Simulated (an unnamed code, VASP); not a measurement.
# Cross-check of MnO2 (1T-MnO2 bilayer, AA) between VASP and the unnamed code, part 2 of 2

Wanted: the spread between two codes on one cell, functional and k mesh. The structure shown is the start of the unnamed-code relaxation below; VASP solves that cell, so the two are compared at the walk's first step.

VASP 6.6.1 and the unnamed code.

So far: The structure; the unnamed code: relaxation, PBE with D4.

### 3. VASP: single point, PBE with D4, start cell

Level of this step: PBE with D4, spin-polarised from a ferromagnetic start; plane waves and PAW (O, Mn_pv) (VASP).

The same cell, functional, mesh and smearing now go to VASP, with its own data sets.

Lines of VASP's logs that name or quote its potential files are left out.

File INCAR:

```
SYSTEM = MnO2
PREC = Accurate
ENCUT = 520
EDIFF = 1E-06
NELM = 200
ISMEAR = -1
SIGMA = 0.05
LREAL = .FALSE.
ALGO = Normal
GGA = PE
IVDW = 13
NBANDS = 37
ISPIN = 2
MAGMOM = 0.05 0.05 0.05 0.05 2.5 2.5
LASPH = .TRUE.
LMAXMIX = 4
LORBIT = 11
LWAVE = .FALSE.
LCHARG = .FALSE.
ISIF = 2
LDIPOL = .TRUE.
IDIPOL = 3
DIPOL = 0.5 0.5 0.5
LVHAR = .TRUE.
GGA_COMPAT = .FALSE.
NELMDL = -8
KPAR = 2
```

File POSCAR:

```
MnO2
1.0
    2.7837530000      0.0000000000      0.0000000000
   -1.3918770000      2.4108010000      0.0000000000
    0.0000000000      0.0000000000     45.3814340000
O Mn
4 2
Direct
    0.6666668370      0.3333331951      0.4208769604
    0.3333335222      0.6666668049      0.4680486077
    0.6666668370      0.3333331951      0.5319513923
    0.3333335222      0.6666668049      0.5791230396
    0.0000000000      0.0000000000      0.4444627951
    0.0000000000      0.0000000000      0.5555372270
```

File KPOINTS:

```
Automatic mesh
0
Gamma
12 12 1
0 0 0
```

Potentials, in the order of the species: O and Mn_pv (PBE family, release 64).

Launch:

```bash
$ mpirun -np 2 vasp_std
```

Numbers of over 12 decimals in the logs are rounded to 6 here.

What it wrote:

```text
[banner, memory and clock lines left out]
running    2 mpi-ranks, on    1 nodes
 distrk:  each k-point on    1 cores,    2 groups
 distr:  one band on    1 cores,    1 groups

 POSCAR found type information on POSCAR O Mn
 POSCAR found :  2 types and       6 ions
 LDA part: xc-table for (Slater+PW92), standard interpolation
 POSCAR, INCAR and KPOINTS ok, starting setup
 FFT: planning ... GRIDC
 FFT: planning ... GRID_SOFT
 FFT: planning ... GRID
 WAVECAR not read
 entering main loop
       N       E                     dE             d eps       ncg     rms          rms(c)
DAV:   1     0.467636336460E+03    0.46764E+03   -0.25884E+04  3388   0.112E+03
DAV:   2     0.955418258309E+01   -0.45808E+03   -0.42806E+03  3387   0.309E+02
DAV:   3    -0.604628364444E+02   -0.70017E+02   -0.68719E+02  3433   0.123E+02
DAV:   4    -0.620350829942E+02   -0.15722E+01   -0.15667E+01  3289   0.208E+01
DAV:   5    -0.620599019824E+02   -0.24819E-01   -0.24811E-01  3179   0.271E+00
DAV:   6    -0.620605835940E+02   -0.68161E-03   -0.68157E-03  3292   0.465E-01
DAV:   7    -0.620606103496E+02   -0.26756E-04   -0.26756E-04  3460   0.882E-02
DAV:   8    -0.620606114238E+02   -0.10742E-05   -0.10740E-05  3092   0.173E-02    0.412E+01
DAV:   9    -0.668667512284E+02   -0.48061E+01   -0.12665E+02  3441   0.103E+02    0.658E+01
DAV:  10    -0.476592198609E+02    0.19208E+02   -0.69728E+01  3405   0.984E+01    0.190E+01
DAV:  11    -0.474599698464E+02    0.19925E+00   -0.85738E+00  2994   0.198E+01    0.813E+00
DAV:  12    -0.470832540084E+02    0.37672E+00   -0.13741E+00  3710   0.131E+01    0.399E+00
DAV:  13    -0.468681197222E+02    0.21513E+00   -0.41518E-01  3047   0.405E+00    0.262E+00
DAV:  14    -0.467223760758E+02    0.14574E+00   -0.56833E-02  3365   0.168E+00    0.128E+00
[...]
DAV:  33    -0.473007923563E+02   -0.29462E-03   -0.15549E-06  2379   0.104E-02    0.195E-03
DAV:  34    -0.473009593880E+02   -0.16703E-03   -0.46472E-07  2137   0.418E-03    0.887E-04
DAV:  35    -0.473009812226E+02   -0.21835E-04   -0.11881E-07  1950   0.169E-03    0.670E-04
DAV:  36    -0.473009983729E+02   -0.17150E-04   -0.48176E-07  2182   0.278E-03    0.105E-03
DAV:  37    -0.473010045222E+02   -0.61492E-05   -0.16292E-07  2036   0.161E-03    0.266E-04
DAV:  38    -0.473010077139E+02   -0.31918E-05   -0.95881E-08  1919   0.811E-04    0.224E-04
DAV:  39    -0.473010093061E+02   -0.15921E-05   -0.38621E-08  1903   0.513E-04    0.219E-04
DAV:  40    -0.473010102944E+02   -0.98836E-06   -0.25247E-08  1829   0.347E-04
   1 F= -.48204779E+02 E0= -.48204777E+02  d E =-.520040E-05  mag=     6.0000
```

From OUTCAR (step 3):

```text
ion  position               nearest neighbor table
   1  0.667  0.333  0.421-   5 1.93   5 1.93   5 1.93
   2  0.333  0.667  0.468-   5 1.93   5 1.93   5 1.93
   3  0.667  0.333  0.532-   6 1.93   6 1.93   6 1.93
   4  0.333  0.667  0.579-   6 1.93   6 1.93   6 1.93
   5  0.000  0.000  0.444-   2 1.93   1 1.93   2 1.93   2 1.93   1 1.93   1 1.93
   6  0.000  0.000  0.556-   4 1.93   3 1.93   4 1.93   4 1.93   3 1.93   3 1.93

  LATTYP: Found a hexagonal cell.
 ALAT       =     2.7837530000
 C/A-ratio  =    16.3022487987

 Subroutine GETGRP returns: Found 12 space group operations
 (whereof 12 operations were pure point group operations)

The static configuration has the point symmetry D_3d.

 Found     19 irreducible k-points:

   k-points           NKPTS =     19   k-points in BZ     NKDIM =     19   number of bands    NBANDS=     37

   dimension x,y,z NGX =    24 NGY =   24 NGZ =  350
   dimension x,y,z NGXF=    48 NGYF=   48 NGZF=  700

   ENCUT  =  520.0 eV  38.22 Ry    6.18 a.u.   5.18  5.18 84.38*2*pi/ulx,y,z

   NELECT =      50.0000    total number of electrons

 k-points in reciprocal lattice and weights: Automatic mesh
   0.00000000  0.00000000  0.00000000       0.007
   0.08333333  0.00000000  0.00000000       0.042
   0.16666667  0.00000000  0.00000000       0.042
   0.25000000  0.00000000  0.00000000       0.042
   0.33333333  0.00000000  0.00000000       0.042
   0.41666667 -0.00000000  0.00000000       0.042
   0.50000000  0.00000000  0.00000000       0.021
   0.08333333  0.08333333  0.00000000       0.042
   0.16666667  0.08333333  0.00000000       0.083
[...]
0.33333333  0.25000000  0.00000000       0.083
   0.33333333  0.33333333  0.00000000       0.014

 dipolmoment           0.000000      0.000000     -0.000006 electrons x Angstroem

 average (electrostatic) potential at core
       1 -80.5743       2 -80.5786       3 -80.5786       4 -80.5745       5 -81.1103
       6 -81.1103

 E-fermi :  -5.2447

 spin component 1
 k-point     1 :       0.0000    0.0000    0.0000
  band No.  band energies     occupation
    ...
     24      -6.6677      1.00000
     25      -6.6563      1.00000
     26      -6.6563      1.00000
     27      -6.1446      1.00000
     28      -5.9716      1.00000
     29      -2.9408      0.00000
     30      -2.9408      0.00000
     31      -2.9276      0.00000
     32      -2.9276      0.00000
     33       1.4113      0.00000
    ...

 k-point     2 :       0.0833    0.0000    0.0000
  band No.  band energies     occupation
    ...
     24      -6.8295      1.00000
     25      -6.5039      1.00000
     26      -6.4932      1.00000
     27      -6.0279      1.00000
     28      -5.8499      0.99999
     29      -3.1541      0.00000
     30      -3.1467      0.00000
     31      -2.9799      0.00000
     32      -2.9650      0.00000
     33       1.6840      0.00000
    ...

 k-point     3 :       0.1667    0.0000    0.0000
  band No.  band energies     occupation
    ...
     24      -6.8088      1.00000
     25      -6.2796      1.00000
     26      -6.2674      1.00000
     27      -5.9380      1.00000
     28      -5.7635      0.99997
     29      -3.6286      0.00000
     30      -3.5535      0.00000
     31      -3.0589      0.00000
     32      -3.0408      0.00000
     33       2.3768      0.00000
    ...

 k-point     4 :       0.2500    0.0000    0.0000
  band No.  band energies     occupation
    ...
     24      -6.8351      1.00000
     25      -6.2466      1.00000
     26      -6.2323      1.00000
     27      -5.9927      1.00000
     28      -5.8487      0.99999
     29      -3.8810      0.00000
     30      -3.7143      0.00000
     31      -3.0997      0.00000
     32      -3.0787      0.00000
     33       3.3213      0.00000
    ...

 k-point     5 :       0.3333    0.0000    0.0000
  band No.  band energies     occupation
    ...
     24      -7.0535      1.00000
     25      -6.4614      1.00000
     26      -6.4475      1.00000
     27      -6.1517      1.00000
     28      -6.0422      1.00000
     29      -3.6893      0.00000
     30      -3.5188      0.00000
     31      -3.0704      0.00000
     32      -3.0469      0.00000
     33       4.4272      0.00000
    ...

 k-point     6 :       0.4167   -0.0000    0.0000
  band No.  band energies     occupation
    ...
     24      -7.2243      1.00000
     25      -6.8433      1.00000
     26      -6.8344      1.00000
     27      -6.3180      1.00000
     28      -6.2586      1.00000
     29      -3.3654      0.00000
     30      -3.2678      0.00000
     31      -3.0148      0.00000
     32      -2.9892      0.00000
     33       5.2199      0.00000
    ...

  DFT-D4 for vdW energy calculation

  Edisp (eV):   -0.90377

  Total       1.71009     1.71009    -6.29491    -0.00000     0.00000     0.00000
  in kB       8.99618     8.99619   -33.11539    -0.00000     0.00000     0.00000
  external pressure =       -5.04 kB  Pullay stress =        0.00 kB

  energy-cutoff  :      520.00
  volume of cell :      304.56
      direct lattice vectors                 reciprocal lattice vectors
     2.783753000  0.000000000  0.000000000     0.359227273  0.207400022  0.000000000
    -1.391877000  2.410801000  0.000000000     0.000000000  0.414799894  0.000000000
     0.000000000  0.000000000 45.381434000     0.000000000  0.000000000  0.022035443

 POSITION                                       TOTAL-FORCE (eV/Angst)
 -----------------------------------------------------------------------------------
      1.39188      0.80360     19.10000        -0.000000     -0.000000      1.390515
      0.00000      1.60720     21.24072         0.000000      0.000000     -1.384345
      1.39188      0.80360     24.14072        -0.000000      0.000000      1.384345
      0.00000      1.60720     26.28143         0.000000      0.000000     -1.390515
      0.00000      0.00000     20.17036         0.000000      0.000000      0.043561
      0.00000      0.00000     25.21108         0.000000      0.000000     -0.043561
 -----------------------------------------------------------------------------------
    total drift:                               -0.002188     -0.000000     -0.001779

  FREE ENERGIE OF THE ION-ELECTRON SYSTEM (eV)
  ---------------------------------------------------
  free  energy   TOTEN  =       -48.2047793346 eV

  energy  without entropy=      -48.2047741342  energy(sigma->0) =      -48.20477673

 vacuum level on the upper side and lower side of the slab         2.334         2.335

 total charge
# of ion       s       p       d       tot
------------------------------------------
    1        1.587   3.372   0.000   4.959
    2        1.587   3.373   0.000   4.960
    3        1.587   3.373   0.000   4.960
    4        1.587   3.372   0.000   4.959
    5        0.345   6.447   4.920  11.712
    6        0.345   6.447   4.920  11.712
--------------------------------------------------
tot          7.038  26.384   9.839  43.262

 magnetization (x)
# of ion       s       p       d       tot
------------------------------------------
    1        0.004   0.053   0.000   0.057
    2        0.004   0.053   0.000   0.057
    3        0.004   0.053   0.000   0.057
    4        0.004   0.053   0.000   0.057
    5        0.026   0.033   2.748   2.807
    6        0.026   0.033   2.748   2.807
--------------------------------------------------
tot          0.067   0.279   5.496   5.842

[... 6 further parts left out ...]
```

The magnetic state follows from one typed start and may not be the lowest.

### 4. Differences

Known differences besides the potentials themselves: VASP starts from the moments at which the unnamed code ended; the unnamed code cuts the interaction across the vacuum, VASP repeats the sheet with a dipole correction (LDIPOL); the data sets hold 54 valence electrons in the unnamed code (on its PAW soft_1 files) and 50 in VASP; the cutoff is 420 eV in the unnamed code and 520 eV in VASP. Total energies have different zeros and are not compared.

Forces (eV/Å; atoms numbered as in POSCAR):

```
atom       unnamed x, y, z          VASP x, y, z
  O1   0.000, 0.000, 1.471   0.000, 0.000, 1.391
  O2  0.000, 0.000, -1.464  0.000, 0.000, -1.384
  O3   0.000, 0.000, 1.464   0.000, 0.000, 1.384
  O4  0.000, 0.000, -1.471  0.000, 0.000, -1.391
 Mn5   0.000, 0.000, 0.045   0.000, 0.000, 0.044
 Mn6  0.000, 0.000, -0.045  0.000, 0.000, -0.044
```

The forces differ by 38 meV/Å r.m.s., which is 5.7 % of the r.m.s. force of 0.654 eV/Å (both taken over all components). Moments aren't recorded for both runs of this pair, so they may hold unlike magnetic states. Where the cell holds vacuum, a pressure given here is an average over it and none of the material.

### 5. Summary of results

* r.m.s. force difference (single point, PBE with D4, start cell): 5.7 % of the r.m.s. force

In words: The r.m.s. force difference is 5.7 % of the r.m.s. force (single point, PBE with D4, start cell), beyond the 3 % picked in this series as the mark of a large difference. The data sets hold unlike numbers of valence electrons (54 in the unnamed code and 50 in VASP), so part of the differences may come from the potentials. What causes the difference of the single point, PBE with D4, start cell pair stays open here. Such differences can come from data sets, numerical settings and the points named under the comparisons, not from the functional's error against experiment.

[Lines on the potential files, build, host, timing and source positions are cut from VASP's logs without a mark.]

[Logs are printed without paths, hosts, clocks, repeated set-up lines and the standing remarks that a program may print on its own settings, such as how far it seeks lower states.]

[Hosts, paths, dates, database ids (printed as entryN), source tags and the programs' standing remarks are cut or masked in the printed files.]

[VASP runs that did not converge can be left out without a line of their own.]
